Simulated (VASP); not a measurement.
Level of theory: PBE GGA, VASP's PBE PAW potentials (set 64) (plane waves; VASP 6.6.1).

VASP input:

INCAR:
```
# general
SYSTEM =PtTe2
PREC   =Accurate
ENCUT  =400   # plane-wave cut-off (eV)
LREAL  =.False.   # projection in real space or not
LASPH  =.True.
NELECT =22.1

# electronic loop
EDIFF  =1E-6   # SCF stop (eV)
NELM   =100   # most electronic steps
ALGO   =Normal   # blocked Davidson
LMAXMIX=6   # l cut-off of mixed one-centre charges

# smearing
ISMEAR =0   # Gaussian
SIGMA  =0.05   # width (eV)

# functional
GGA    =PE   # PBE

# ions
ISIF   =2   # forces and stress, cell fixed

# output
LWAVE  =.False.
LCHARG =.False.
```

File KPOINTS:
```
K-points
0
Gamma
8 8 6
0 0 0
```

**POSCAR**
```
PtTe2
5.220
  0.3860153257  -0.6685980843   0.0000000000
  0.3860153257   0.6685980843   0.0000000000
  0.0000000000   0.0000000000   1.0000000000
Te Pt
2 1
Cart
  0.3860153257   0.2228664738   0.2540000000
  0.3860153257  -0.2228664738   0.7460000000
  0.0000000000   0.0000000000   0.0000000000
```

POTCAR, in this order: Te Pt (PBE.64 set). Program: vasp_std.

The cell holds 0.1 electron more than neutral PtTe2, with a uniform compensating background. Its total energy and pressure therefore depend on the arbitrary zero of the average potential and can't be compared with those of the neutral crystal. Unless said otherwise, spin-orbit coupling is left out, though it shifts the bands of the heavy elements here.

Question: Predict the energy per atom (σ→0), pressure, band gap (on the k-mesh).

Answer: 
```
Item                                                         Value
------------------------  ----------------------------------------
energy per atom (σ→0)                               -4.208 eV/atom
band gap (on the k-mesh)  none (metal, semimetal or under 0.01 eV)
pressure                                                  9.05 GPa
```

File OSZICAR:
```
...
DAV:   6    -0.127387244270E+02    0.25376E+00   -0.21709E+00  1528   0.138E+01    0.935E+00
DAV:   7    -0.126532379650E+02    0.85486E-01   -0.56830E-01  1528   0.765E+00    0.384E+00
DAV:   8    -0.126260879154E+02    0.27150E-01   -0.69357E-02  1619   0.256E+00    0.870E-01
DAV:   9    -0.126251655802E+02    0.92234E-03   -0.92939E-03  1731   0.855E-01    0.304E-01
DAV:  10    -0.126252837594E+02   -0.11818E-03   -0.11650E-03  1738   0.278E-01    0.919E-02
DAV:  11    -0.126252638727E+02    0.19887E-04   -0.11674E-04  1850   0.100E-01    0.462E-02
DAV:  12    -0.126252644027E+02   -0.52993E-06   -0.99736E-06  1724   0.223E-02
   1 F= -.12625264E+02 E0= -.12624300E+02  d E =-.192789E-02
```

The compound is PtTe2 in the 1T layered structure. The cell was not relaxed at this level. The run is one of a series of settings (ISMEAR = 0, NELECT = 22.1, SIGMA = 0.05 against the base run), some of them coarse on purpose.
